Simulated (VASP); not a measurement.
Computed with HSE06 screened hybrid, VASP's PBE PAW potentials (set 64) (plane waves; VASP 6.6.1).

The input files of a VASP run:

**INCAR**
```
SYSTEM = GaSi62
PREC = Normal
ENCUT = 400
EDIFF = 1E-5
NELM = 50
ALGO = Normal
LREAL = Auto
LASPH = .TRUE.
ISMEAR = 0
SIGMA = 0.05
GGA = PE
LMAXMIX = 4
LWAVE = .FALSE.
LCHARG = .FALSE.
NELMIN = 4
ISYM = 0
NELECT = 252.0
ISPIN = 2
NUPDOWN = 2
MAGMOM = 63*0.0317
LORBIT = 10
HFSCREEN = 0.2
AEXX = 0.25
LHFCALC = .TRUE.
PRECFOCK = Fast
ISIF = 0
```

File POSCAR:
```
GaSi62
1
   10.9370747000     0.0000000000     0.0000000000
    0.0000000000    10.9370747000     0.0000000000
    0.0000000000     0.0000000000    10.9370747000
Si Ga
62 1
Direct
  0.5014514309   0.0002946044   0.9998211801
  0.6232098961   0.1278440656   0.1276503537
  0.7494196708   0.2509188418   0.0017468655
  0.8717810304   0.3771889092   0.1282209649
  0.7492084142   0.0016508390   0.2508453738
  0.8723246326   0.1278031925   0.3768086912
  0.0001559111   0.9999435517   0.9998195226
  0.1242342998   0.1257917332   0.1257179169
  0.2502593703   0.2499284614   0.0005868610
  0.3757608575   0.3751140239   0.1257831482
  0.5005052631   0.4997405867   0.0002540104
  0.6253806794   0.6235929448   0.1264248909
  0.7502333549   0.7495517547   0.0010153501
  0.8741582422   0.8760350351   0.1256323955
  0.2500098661   0.0003581183   0.2499038753
  0.3756456255   0.1257865707   0.3747136476
  0.5013033280   0.2545144795   0.2543713677
  0.7434536975   0.4964369958   0.2564405879
  0.8733714546   0.6234993383   0.3746224318
  0.5004580124   0.0004820511   0.4994687644
  0.6253797296   0.1259123751   0.6240436807
  0.7453017164   0.2547641683   0.4981350336
  0.8739857967   0.3749479046   0.6239160683
  0.7500658622   0.0003991511   0.7499208925
  0.8741378687   0.1257377595   0.8758033279
  0.9997508411   0.4986835154   0.0001330985
  0.1229841693   0.6250450875   0.1234437510
  0.2504011947   0.7497247155   0.9994729740
  0.3751991230   0.8770642714   0.1233029643
  0.9982821051   0.2508013870   0.2505501497
  0.1248009862   0.3749523680   0.3748788235
  0.2477105678   0.5001388467   0.2472341738
  0.3750290528   0.6251250440   0.3665184652
  0.5000689577   0.7521257058   0.2469256366
  0.6249644864   0.8750059814   0.3749100149
  0.0001149221   0.0002386045   0.4986005233
  0.1233476631   0.1236052638   0.6250417814
  0.2481254385   0.2473975686   0.5000547590
  0.3754393911   0.3671928701   0.6244489971
  0.6333114210   0.6251016582   0.6247934571
  0.7529697814   0.7520879273   0.4999379033
  0.8766109338   0.8769867685   0.6247859583
  0.2502639237   0.9994180788   0.7497811112
  0.3750294192   0.1237178350   0.8764983317
  0.5000706400   0.2474024807   0.7516503745
  0.6250340708   0.3749465482   0.8751183738
  0.7526764157   0.4999663187   0.7519289897
  0.8763431659   0.6248709613   0.8767099705
  0.9986864347   0.7494890496   0.2497137771
  0.1254382419   0.8738352202   0.3745094394
  0.9996971756   0.4997293776   0.4994773799
  0.1259827157   0.6240848199   0.6239854774
  0.2522222985   0.7478947577   0.4983466249
  0.3759978288   0.8743409888   0.6239863793
  0.9991252096   0.2498494044   0.7496405235
  0.1255481221   0.3744312827   0.8741829832
  0.2520307702   0.4982815201   0.7477996943
  0.3759310735   0.6240502000   0.8739849221
  0.5016000740   0.7478813837   0.7477020071
  0.6254327519   0.8739182623   0.8743986987
  0.0005218648   0.7496575579   0.7495756453
  0.1253456025   0.8745186146   0.8745953046
  0.4986731547   0.5021482975   0.5011543585
```

**KPOINTS**
```
K-points
0
G
  1 1 1
```

POTCAR, in this order: Si Ga (PBE.64 set). Program: vasp_gam. Read from the step before: WAVECAR.

The cell is charged, with a uniform compensating background. NUPDOWN holds it in a triplet, which need not be the ground state: a singlet isn't compared here. The supercell is sampled at Γ alone, which is coarse: total energies, pressure and levels can be off, energies of defects by several tenths of an eV.

### Question
What does the run give for the energy per atom (σ→0) and the largest force?

### Answer

The energy per atom (σ→0) is -6.016 eV/atom. The largest force is 0.00902 Ry/bohr.

### OSZICAR
```
...
DAV:   4    -0.379025367839E+03    0.54275E-02   -0.39520E-03   712   0.112E-01    0.431E+00
DAV:   5    -0.379023244513E+03    0.21233E-02   -0.10720E-03   720   0.620E-02    0.247E+00
DAV:   6    -0.379022491158E+03    0.75335E-03   -0.33388E-04   696   0.357E-02    0.141E+00
DAV:   7    -0.379022246857E+03    0.24430E-03   -0.11497E-04   712   0.209E-02    0.806E-01
DAV:   8    -0.379022170671E+03    0.76187E-04   -0.40148E-05   600   0.126E-02    0.462E-01
DAV:   9    -0.379022150702E+03    0.19969E-04   -0.16171E-05   408   0.836E-03    0.263E-01
DAV:  10    -0.379022147543E+03    0.31581E-05   -0.75924E-06   384   0.578E-03
   1 F= -.37902215E+03 E0= -.37902215E+03  d E =-.353185E-11  mag=     2.0000
```

The cell is a supercell with a defect, built from Si (diamond): Ga_Si-vac_Si, charge -1. The cell's shape comes from a PBE relaxation.
